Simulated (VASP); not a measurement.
# NiAgO2: structure and properties in VASP, part 5 of 8

What structure and properties does optB86b-vdW + U give NiAgO2, and how near are they to the measured ones? The start is a computed cell from the Materials Project.

VASP 6.6.1; optB86b-vdW, DFT+U (Ni d 5 eV), spin-polarised from a ferromagnetic start; plane waves and PAW (Ni, Ag, O).

Still holding for the runs below: The magnetic state follows from one typed start and may not be the lowest. The k-mesh is coarse for a metal.

So far. Step 3 (Second relaxation): It ends with a largest force of 0.008 eV/Å and a pressure of 0.00 GPa. The volume moved by only 0.09 %, so the volume is settled. Step 4 (Single point with fields (optB86b-vdW + U)): In this run the pressure is 0.02 GPa, small enough to go on. The relaxed cell has a = 2.931, c = 12.183 Å (conventional setting).

### 5. Band structure (optB86b-vdW + U)

Levels along the symmetry lines show where the bands peak and cross; KPOINTS_OPT computes them in the converged potential.

File INCAR:

```
SYSTEM = NiAgO2
PREC = Accurate
ENCUT = 520
EDIFF = 1E-06
NELM = 100
ISMEAR = 0
SIGMA = 0.05
LREAL = .FALSE.
ALGO = Normal
GGA = MK
AGGAC = 0
LUSE_VDW = .TRUE.
PARAM1 = 0.1234
PARAM2 = 1
LASPH = .TRUE.
NBANDS = 59
ISPIN = 2
MAGMOM = 1.298 1.298 -0.091 -0.091 -0.096 -0.096 -0.096 -0.096
LDAU = .TRUE.
LDAUTYPE = 2
LDAUL = 2 -1 -1
LDAUU = 5 0 0
LDAUJ = 0 0 0
LDAUPRINT = 1
LMAXMIX = 4
LORBIT = 11
LWAVE = .FALSE.
LCHARG = .FALSE.
KPAR = 4
```

File POSCAR:

```
NiAgO2
1.0
    2.9308697717      0.0000000000      0.0000000000
   -1.4654348858      2.5382076775      0.0000000000
    0.0000000000      0.0000000000     12.1828271387
Ni Ag O
2 2 4
Direct
    0.0000000000      0.0000000000      0.5000000000
    0.0000000000      0.0000000000      0.0000000000
    0.6666666700      0.3333333300      0.7500000000
    0.3333333300      0.6666666700      0.2500000000
    0.3333333300      0.6666666700      0.4183611925
    0.6666666700      0.3333333300      0.9183611925
    0.6666666700      0.3333333300      0.5816388075
    0.3333333300      0.6666666700      0.0816388075
```

File KPOINTS:

```
Automatic mesh
0
Gamma
8 8 2
0 0 0
```

File KPOINTS_OPT:

```
Line mode
12
Line-mode
Reciprocal
  0.00000000   0.00000000   0.00000000 GAMMA
  0.50000000   0.00000000   0.00000000 M

  0.50000000   0.00000000   0.00000000 M
  0.33333333   0.33333333   0.00000000 K

  0.33333333   0.33333333   0.00000000 K
  0.00000000   0.00000000   0.00000000 GAMMA

  0.00000000   0.00000000   0.00000000 GAMMA
  0.00000000   0.00000000   0.50000000 A

  0.00000000   0.00000000   0.50000000 A
  0.50000000   0.00000000   0.50000000 L

  0.50000000   0.00000000   0.50000000 L
  0.33333333   0.33333333   0.50000000 H

  0.33333333   0.33333333   0.50000000 H
  0.00000000   0.00000000   0.50000000 A

  0.50000000   0.00000000   0.50000000 L
  0.50000000   0.00000000   0.00000000 M

  0.33333333   0.33333333   0.00000000 K
  0.33333333   0.33333333   0.50000000 H
```

Potentials, in the order of the species: Ni, Ag and O (PBE family, release 64).

On the command line:

```console
mpirun -np 4 vasp_std
```

The log of the run:

```text
[... set-up lines as in an earlier step ...]
 entering main loop
       N       E                     dE             d eps       ncg     rms          rms(c)
DAV:   1     0.671106106021E+03    0.67111E+03   -0.29024E+04  4720   0.130E+03
DAV:   2     0.551410982424E+02   -0.61597E+03   -0.54802E+03  4784   0.349E+02
DAV:   3    -0.238358562510E+02   -0.78977E+02   -0.73646E+02  5234   0.128E+02
DAV:   4    -0.264529867576E+02   -0.26171E+01   -0.25982E+01  5269   0.245E+01
DAV:   5    -0.264843470419E+02   -0.31360E-01   -0.31353E-01  5919   0.264E+00    0.383E+01
DAV:   6    -0.205323137105E+02    0.59520E+01   -0.49934E+01  5971   0.899E+01    0.365E+01
DAV:   7    -0.188822530021E+02    0.16501E+01   -0.11136E+01  5879   0.603E+01    0.176E+01
DAV:   8    -0.192831900994E+02   -0.40094E+00   -0.22342E+00  5659   0.132E+01    0.108E+01
DAV:   9    -0.194985419558E+02   -0.21535E+00   -0.42884E-01  5782   0.574E+00    0.324E+00
DAV:  10    -0.195543553484E+02   -0.55813E-01   -0.65606E-02  5662   0.548E+00    0.965E-01
DAV:  11    -0.195664546678E+02   -0.12099E-01   -0.54333E-02  5244   0.131E+00    0.461E-01
DAV:  12    -0.195684843618E+02   -0.20297E-02   -0.16493E-03  6635   0.601E-01    0.177E-01
DAV:  13    -0.195689002803E+02   -0.41592E-03   -0.10149E-03  6817   0.343E-01    0.854E-02
DAV:  14    -0.195689720770E+02   -0.71797E-04   -0.46817E-04  5262   0.128E-01    0.342E-02
DAV:  15    -0.195689833374E+02   -0.11260E-04   -0.21617E-05  5537   0.371E-02    0.137E-02
DAV:  16    -0.195689872701E+02   -0.39327E-05   -0.44363E-06  5197   0.146E-02    0.628E-03
DAV:  17    -0.195689875369E+02   -0.26680E-06   -0.12608E-06  3185   0.722E-03
   1 F= -.19568988E+02 E0= -.19566848E+02  d E =-.427889E-02  mag=     2.0001
 Start KPOINTS_OPT (optional k-point list driver)
k-point batch [1-20\108]
       N       E                     dE             ncg
DAV:   1     0.136765335850E+05   -0.23344E+05     4744
DAV:   2     0.192266674746E+04   -0.11754E+05     4864
DAV:   3     0.417286990388E+03   -0.15054E+04     5224
DAV:   4     0.368108967855E+03   -0.49178E+02     5348
DAV:   5     0.367452187947E+03   -0.65678E+00     6449
DAV:   6     0.367441945811E+03   -0.10242E-01     5288
DAV:   7     0.367441322222E+03   -0.62359E-03     7095
DAV:   8     0.367441319317E+03   -0.29054E-05     3949
DAV:   9     0.367441319162E+03   -0.15447E-06     3441
[...]
k-point batch [101-108\108]
       N       E                     dE             ncg
DAV:   1     0.388555240467E+05   -0.18633E+05     1896
DAV:   2     0.342048458006E+05   -0.46507E+04     1912
DAV:   3     0.336201104474E+05   -0.58474E+03     2092
DAV:   4     0.336016277460E+05   -0.18483E+02     2095
DAV:   5     0.336013854171E+05   -0.24233E+00     2499
DAV:   6     0.336013824716E+05   -0.29455E-02     2068
DAV:   7     0.336013823015E+05   -0.17009E-03     2734
DAV:   8     0.336013823012E+05   -0.34648E-06     1487
```

It took 5.6 min on 4 MPI ranks of Intel Xeon Platinum 8259CL at 2.50GHz (Skylake/Cascade Lake), shared host; peak memory 2.7 GiB; 20 min of CPU time.

Parts of OUTCAR (step 5):

```text
   k-points           NKPTS =     20   k-points in BZ     NKDIM =     20   number of bands    NBANDS=     59

   NELECT =      66.0000    total number of electrons

atom =   1  type =  1  l = 2

 onsite density matrix

spin component  1

  0.9610  0.0000 -0.0000 -0.0255 -0.0000
  0.0000  0.9465 -0.0000  0.0000 -0.0255
 -0.0000 -0.0000  0.9800  0.0000  0.0000
 -0.0255  0.0000  0.0000  0.9465 -0.0000
 -0.0000 -0.0255  0.0000 -0.0000  0.9610

spin component  2

  0.7366  0.0000 -0.0000 -0.3341  0.0000
  0.0000  0.5300 -0.0000  0.0000 -0.3341
 -0.0000 -0.0000  0.9788  0.0000  0.0000
 -0.3341  0.0000  0.0000  0.5300 -0.0000
  0.0000 -0.3341  0.0000 -0.0000  0.7366

 occupancies and eigenvectors

  o =  0.2836  v =  0.0000  0.0000  0.0000  0.0000  0.0000  0.5022 -0.4290  0.0000  0.6809 -0.3164      0.0000  0.0000  0.0000  0.0000  0.0000  0.0000  0.0000  0.0000  0.0000  0.0000
  o =  0.2836  v =  0.0000  0.0000  0.0000  0.0000  0.0000 -0.3164 -0.6809 -0.0000 -0.4290 -0.5022      0.0000  0.0000  0.0000  0.0000  0.0000  0.0000  0.0000  0.0000  0.0000  0.0000
  o =  0.9272  v = -0.5098  0.4255 -0.0000 -0.6751  0.3214  0.0000  0.0000  0.0000  0.0000  0.0000      0.0000  0.0000  0.0000  0.0000  0.0000  0.0000  0.0000  0.0000  0.0000  0.0000
  o =  0.9272  v = -0.3214 -0.6751 -0.0000 -0.4255 -0.5098  0.0000  0.0000  0.0000  0.0000  0.0000      0.0000  0.0000  0.0000  0.0000  0.0000  0.0000  0.0000  0.0000  0.0000  0.0000
  o =  0.9788  v =  0.0000  0.0000  0.0000  0.0000  0.0000 -0.0000 -0.0000 -1.0000  0.0000  0.0000      0.0000  0.0000  0.0000  0.0000  0.0000  0.0000  0.0000  0.0000  0.0000  0.0000
  o =  0.9800  v = -0.0000 -0.0000 -1.0000  0.0000  0.0000  0.0000  0.0000  0.0000  0.0000  0.0000      0.0000  0.0000  0.0000  0.0000  0.0000  0.0000  0.0000  0.0000  0.0000  0.0000
  o =  0.9803  v = -0.6751 -0.3214  0.0000  0.5098  0.4255  0.0000  0.0000  0.0000  0.0000  0.0000      0.0000  0.0000  0.0000  0.0000  0.0000  0.0000  0.0000  0.0000  0.0000  0.0000
  o =  0.9803  v =  0.4255 -0.5098 -0.0000 -0.3214  0.6751  0.0000  0.0000  0.0000  0.0000  0.0000      0.0000  0.0000  0.0000  0.0000  0.0000  0.0000  0.0000  0.0000  0.0000  0.0000
  o =  0.9830  v =  0.0000  0.0000  0.0000  0.0000  0.0000 -0.6808 -0.3165  0.0000  0.5022  0.4291      0.0000  0.0000  0.0000  0.0000  0.0000  0.0000  0.0000  0.0000  0.0000  0.0000
  o =  0.9830  v =  0.0000  0.0000  0.0000  0.0000  0.0000  0.4291 -0.5022 -0.0000 -0.3165  0.6808      0.0000  0.0000  0.0000  0.0000  0.0000  0.0000  0.0000  0.0000  0.0000  0.0000

atom =   2  type =  1  l = 2

 onsite density matrix

spin component  1

  0.9610 -0.0000 -0.0000  0.0255 -0.0000
 -0.0000  0.9465  0.0000  0.0000  0.0255
 -0.0000  0.0000  0.9800 -0.0000  0.0000
  0.0255  0.0000 -0.0000  0.9465  0.0000
 -0.0000  0.0255  0.0000  0.0000  0.9610

spin component  2

  0.7366 -0.0000 -0.0000  0.3341  0.0000
 -0.0000  0.5300  0.0000  0.0000  0.3341
 -0.0000  0.0000  0.9788 -0.0000  0.0000
  0.3341  0.0000 -0.0000  0.5300  0.0000
  0.0000  0.3341  0.0000  0.0000  0.7366

 occupancies and eigenvectors

  o =  0.2836  v =  0.0000  0.0000  0.0000  0.0000  0.0000  0.5021  0.4292  0.0000 -0.6808 -0.3165      0.0000  0.0000  0.0000  0.0000  0.0000  0.0000  0.0000  0.0000  0.0000  0.0000
  o =  0.2836  v =  0.0000  0.0000  0.0000  0.0000  0.0000 -0.3165  0.6808 -0.0000  0.4292 -0.5021      0.0000  0.0000  0.0000  0.0000  0.0000  0.0000  0.0000  0.0000  0.0000  0.0000
  o =  0.9272  v = -0.5098 -0.4255 -0.0000  0.6751  0.3214  0.0000  0.0000  0.0000  0.0000  0.0000      0.0000  0.0000  0.0000  0.0000  0.0000  0.0000  0.0000  0.0000  0.0000  0.0000
  o =  0.9272  v = -0.3214  0.6751 -0.0000  0.4255 -0.5098  0.0000  0.0000  0.0000  0.0000  0.0000      0.0000  0.0000  0.0000  0.0000  0.0000  0.0000  0.0000  0.0000  0.0000  0.0000
  o =  0.9788  v =  0.0000  0.0000  0.0000  0.0000  0.0000 -0.0000  0.0000 -1.0000 -0.0000  0.0000      0.0000  0.0000  0.0000  0.0000  0.0000  0.0000  0.0000  0.0000  0.0000  0.0000
  o =  0.9800  v = -0.0000  0.0000 -1.0000 -0.0000  0.0000  0.0000  0.0000  0.0000  0.0000  0.0000      0.0000  0.0000  0.0000  0.0000  0.0000  0.0000  0.0000  0.0000  0.0000  0.0000
  o =  0.9803  v = -0.6751  0.3213  0.0000 -0.5099  0.4255  0.0000  0.0000  0.0000  0.0000  0.0000      0.0000  0.0000  0.0000  0.0000  0.0000  0.0000  0.0000  0.0000  0.0000  0.0000
  o =  0.9803  v =  0.4255  0.5099 -0.0000  0.3213  0.6751  0.0000  0.0000  0.0000  0.0000  0.0000      0.0000  0.0000  0.0000  0.0000  0.0000  0.0000  0.0000  0.0000  0.0000  0.0000
  o =  0.9830  v =  0.0000  0.0000  0.0000  0.0000  0.0000 -0.6808  0.3166  0.0000 -0.5021  0.4292      0.0000  0.0000  0.0000  0.0000  0.0000  0.0000  0.0000  0.0000  0.0000  0.0000
  o =  0.9830  v =  0.0000  0.0000  0.0000  0.0000  0.0000  0.4292  0.5021 -0.0000  0.3166  0.6808      0.0000  0.0000  0.0000  0.0000  0.0000  0.0000  0.0000  0.0000  0.0000  0.0000

 E-fermi :   5.7119

 spin component 1
 k-point     1 :       0.0000    0.0000    0.0000
  band No.  band energies     occupation
    ...
     28       3.2245      1.00000
     29       4.2421      1.00000
     30       4.2421      1.00000
     31       4.7826      1.00000
     32       4.7826      1.00000
     33       6.0747      0.00000
     34       6.0747      0.00000
     35       6.3542      0.00000
     36       6.3542      0.00000
     37       7.6915      0.00000
    ...

 k-point     3 :       0.2500    0.0000    0.0000
  band No.  band energies     occupation
    ...
     30       3.9373      1.00000
     31       4.0298      1.00000
     32       4.4694      1.00000
     33       4.4706      1.00000
     34       5.2525      1.00000
     35       5.8965      0.00000
     36       6.2178      0.00000
     37       8.3933      0.00000
     38       9.0755      0.00000
     39      13.4036      0.00000
    ...

Total vdW correction in eV:     12.8963565

  Total       -0.0300881     -0.0300881      0.0853032     -0.0000000      0.0000000      0.0000000
  in kB       -0.5319044     -0.5319044      1.5080096     -0.0000000      0.0000000      0.0000000
  external PRESSURE =       0.1480669 kB  Pullay stress =       0.0000000 kB

 POSITION                                       TOTAL-FORCE (eV/Angst)
 -----------------------------------------------------------------------------------
      0.00000      0.00000      6.09141         0.000000     -0.000000     -0.000000
      0.00000      0.00000      0.00000         0.000000     -0.000000     -0.000000
      1.46543      0.84607      9.13712        -0.000000      0.000000     -0.000000
     -0.00000      1.69214      3.04571         0.000000      0.000000     -0.000000
     -0.00000      1.69214      5.09682        -0.000000     -0.000000     -0.008175
      1.46543      0.84607     11.18824         0.000000      0.000000     -0.008175
      1.46543      0.84607      7.08601         0.000000      0.000000      0.008175
     -0.00000      1.69214      0.99459         0.000000     -0.000000      0.008175
 -----------------------------------------------------------------------------------
    total drift:                                0.000000     -0.000000      0.000000

  FREE ENERGIE OF THE ION-ELECTRON SYSTEM (eV)
  ---------------------------------------------------
  free  energy   TOTEN  =       -19.5689875369 eV

  energy  without entropy=      -19.5647086511  energy(sigma->0) =      -19.56684809

Total vdW correction in eV:     12.8963564

[... 12 parts as in an earlier step ...]

[... 10 further parts left out ...]
```

Spin-orbit coupling is off here; it would split degenerate levels.

This step gave:

```yaml
bands: 59
pressure: 0.01481 GPa
```

Spin up. Electronic bands along the path, in eV, zero at the Fermi level; # counts the bands kept:

```
          point    #26    #27    #28    #29    #30    #31    #32   #33
              Γ  -1.47  -0.93  -0.93   0.36   0.36   0.64   0.64  1.98
0.45 of the way  -1.70  -1.57  -1.17  -1.03  -0.37   0.19   0.51  2.62
              M  -2.17  -1.97  -0.47  -0.43   0.23   0.48   0.58  2.94
0.45 of the way  -2.02  -1.87  -0.75  -0.33   0.04   0.22   0.44  3.81
              K  -1.96  -1.53  -1.53  -0.21  -0.21   0.23   0.23  6.26
0.55 of the way  -1.82  -1.73  -1.41  -0.73  -0.31  -0.18   0.22  2.83
              Γ  -1.47  -0.93  -0.93   0.36   0.36   0.64   0.64  1.98
0.55 of the way  -1.38  -1.03  -1.03   0.42   0.42   0.60   0.60  2.18
              A  -1.20  -1.20  -1.20   0.52   0.52   0.52   0.52  2.59
0.45 of the way  -1.88  -1.44  -1.44  -0.63  -0.63   0.37   0.37  3.00
              L  -2.33  -1.57  -1.57   0.28   0.28   0.42   0.42  3.01
0.55 of the way  -2.24  -1.29  -1.29  -0.21  -0.21   0.36   0.36  4.21
              H  -2.28  -1.23  -1.23  -0.54  -0.54   0.37   0.37  6.32
0.45 of the way  -1.93  -1.57  -1.57  -0.48  -0.48  -0.18  -0.18  3.21
              A  -1.20  -1.20  -1.20   0.52   0.52   0.52   0.52  2.59
      jump to L  -2.33  -1.57  -1.57   0.28   0.28   0.42   0.42  3.01
0.45 of the way  -2.09  -2.02  -1.04   0.01   0.30   0.42   0.52  2.97
              M  -2.17  -1.97  -0.47  -0.43   0.23   0.48   0.58  2.94
      jump to K  -1.96  -1.53  -1.53  -0.21  -0.21   0.23   0.23  6.26
0.45 of the way  -2.03  -1.41  -1.41  -0.35  -0.35   0.30   0.30  6.28
              H  -2.28  -1.23  -1.23  -0.54  -0.54   0.37   0.37  6.32
```

Of the projections kept (Ni, Ag, O), the largest for each band there; the rest of the weight can lie on other orbitals:

```
point     #26      #27      #28      #29      #30      #31     #32      #33
    Γ  O 0.94   O 0.75   O 0.75   O 0.60   O 0.60   O 0.58  O 0.58  Ag 0.52
    M  O 0.59   O 0.51  Ag 0.70   O 0.53   O 0.61  Ag 0.45  O 0.60  Ag 0.83
    K  O 0.51  Ni 0.44  Ni 0.44   O 0.54   O 0.54   O 0.42  O 0.42  Ag 0.91
    Γ  O 0.94   O 0.75   O 0.75   O 0.60   O 0.60   O 0.58  O 0.58  Ag 0.52
    A  O 0.83   O 0.83   O 0.83   O 0.59   O 0.59   O 0.59  O 0.59  Ag 0.49
    L  O 0.56   O 0.36   O 0.36  Ag 0.43  Ag 0.43   O 0.60  O 0.60  Ag 0.82
```

Spin down. Electronic bands along the path, in eV, zero at the Fermi level; v1 is the highest filled band, c1 the lowest empty one:

```
          point     v4     v3     v2     v1    c1    c2    c3    c4
              Γ  -1.65  -1.65  -1.09  -1.09  1.94  3.07  3.07  3.18
0.45 of the way  -1.98  -1.65  -1.40  -1.18  1.82  2.61  2.61  3.02
              M  -2.08  -2.07  -0.59  -0.44  2.60  2.82  3.05  3.07
0.45 of the way  -2.03  -1.76  -0.61  -0.47  2.75  2.79  2.86  2.99
              K  -1.93  -1.93  -0.59  -0.59  2.73  2.73  2.86  2.86
0.55 of the way  -1.94  -1.67  -1.56  -1.20  1.96  2.20  2.71  2.97
              Γ  -1.65  -1.65  -1.09  -1.09  1.94  3.07  3.07  3.18
0.55 of the way  -1.50  -1.50  -1.16  -1.16  2.13  2.98  3.09  3.09
              A  -1.31  -1.31  -1.31  -1.31  2.52  2.52  3.13  3.13
0.45 of the way  -1.66  -1.66  -1.38  -1.38  2.06  2.06  3.08  3.08
              L  -2.13  -2.13  -0.49  -0.49  2.70  2.70  3.11  3.11
0.55 of the way  -1.94  -1.94  -0.54  -0.54  2.78  2.78  2.87  2.87
              H  -2.05  -2.05  -0.59  -0.59  2.72  2.72  2.86  2.86
0.45 of the way  -1.64  -1.64  -1.48  -1.48  2.06  2.06  2.79  2.79
              A  -1.31  -1.31  -1.31  -1.31  2.52  2.52  3.13  3.13
      jump to L  -2.13  -2.13  -0.49  -0.49  2.70  2.70  3.11  3.11
0.45 of the way  -2.11  -2.09  -0.55  -0.45  2.63  2.77  3.07  3.09
              M  -2.08  -2.07  -0.59  -0.44  2.60  2.82  3.05  3.07
      jump to K  -1.93  -1.93  -0.59  -0.59  2.73  2.73  2.86  2.86
0.45 of the way  -1.96  -1.96  -0.59  -0.59  2.73  2.73  2.86  2.86
              H  -2.05  -2.05  -0.59  -0.59  2.72  2.72  2.86  2.86
```

Of the projections kept (Ni, Ag, O), the largest for each band there; the rest of the weight can lie on other orbitals:

```
point       v4       v3       v2       v1       c1       c2       c3       c4
    Γ   O 0.95   O 0.95   O 0.74   O 0.74  Ag 0.51  Ni 0.73  Ni 0.73  Ni 0.71
    M   O 0.49  Ni 0.69  Ag 0.69  Ag 0.55  Ni 0.66  Ni 0.82  Ni 0.76  Ag 0.82
    K  Ni 0.66  Ni 0.66  Ag 0.58  Ag 0.58  Ni 0.80  Ni 0.80  Ni 0.80  Ni 0.80
    Γ   O 0.95   O 0.95   O 0.74   O 0.74  Ag 0.51  Ni 0.73  Ni 0.73  Ni 0.71
    A   O 0.77   O 0.77   O 0.77   O 0.77  Ag 0.49  Ag 0.49  Ni 0.72  Ni 0.72
    L  Ni 0.58  Ni 0.58  Ag 0.61  Ag 0.61  Ni 0.70  Ni 0.70  Ag 0.52  Ag 0.52
```

There is no gap at this level.

(Continued in part 6 of 8.)

[Lines on the potential files, build, host, timing and source positions are cut from VASP's logs without a mark.]

[Logs are printed without paths, hosts, clocks, repeated set-up lines and the standing remarks that a program may print on its own settings, such as how far it seeks lower states.]

[Hosts, paths, dates, database ids (printed as entryN), source tags and the programs' standing remarks are cut or masked in the printed files.]

[A measured line is paired with the nearest computed mode of its activity, which favours agreement.]

[In band tables of VASP the shares of atoms and orbitals are scaled to a sum of 1 inside the atoms' spheres.]
